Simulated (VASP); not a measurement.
Given:

```xyz
2
Lattice="0.0000 3.7098 3.7098 3.7098 0.0000 3.7098 3.7098 3.7098 0.0000" Properties=species:S:1:pos:R:3 pbc="T T T"
Rb     0.0000     0.0000     0.0000
Cl     1.8549     1.8549     1.8549
```

All values below come from PBE GGA, VASP's PBE PAW potentials (set 64) (plane waves; VASP). Run with 400 eV cut-off, 7×7×7 Γ-centred mesh, tetrahedra with Blöchl corrections, potentials Rb_sv Cl.

### Question
Tabulate the total density of states (states/eV per cell) against energy (eV; zero at the valence-band maximum or, without a gap, the Fermi level).

### Answer

(E (eV), DOS (states/eV)): (-9.96, 0.00); (-9.60, 0.00); (-9.36, 0.00); (-9.00, 0.00); (-8.76, 0.00); (-8.40, 3.81); (-8.16, 13.2); (-7.80, 0.00); (-7.56, 0.00); (-7.20, 0.00); (-6.96, 0.00); (-6.60, 0.00); (-6.36, 0.00); (-6.00, 0.00); (-5.76, 0.00); (-5.40, 0.00); (-5.16, 0.00); (-4.80, 0.00); (-4.56, 0.00); (-4.20, 0.00); (-3.84, 0.00); (-3.60, 0.00); (-3.24, 0.00); (-3.00, 0.00); (-2.64, 0.00); (-2.40, 0.00); (-2.04, 0.00); (-1.80, 0.00); (-1.44, 0.00); (-1.20, 0.00); (-0.84, 0.00); (-0.60, 0.00); (-0.24, 13.4); (0.00, 15.3); (0.36, 0.00); (0.60, 0.00); (0.96, 0.00); (1.20, 0.00); (1.56, 0.00); (1.80, 0.00); (2.16, 0.00); (2.52, 0.00); (2.76, 0.00); (3.12, 0.00); (3.36, 0.00); (3.72, 0.00); (3.96, 0.00); (4.32, 0.00); (4.56, 0.03); (4.92, 0.20); (5.16, 0.30); (5.52, 0.46); (5.76, 0.59); (6.12, 1.06); (6.36, 2.30); (6.72, 0.00); (6.96, 0.00); (7.32, 2.80); (7.56, 1.12); (7.92, 0.59)
Each value is an average over a small energy step, so the one at 0.00 eV takes in states just below the band edge and doesn't vanish there. The narrow filled bands are caught by only two points each, too few to give their shape or electron count.
Within 2 eV below the valence-band maximum the largest weight inside VASP's projection spheres is Cl p.

The structure was generated: RbCl was put into the zinc blende type (F-43m), which need not be its known phase. It was relaxed first.
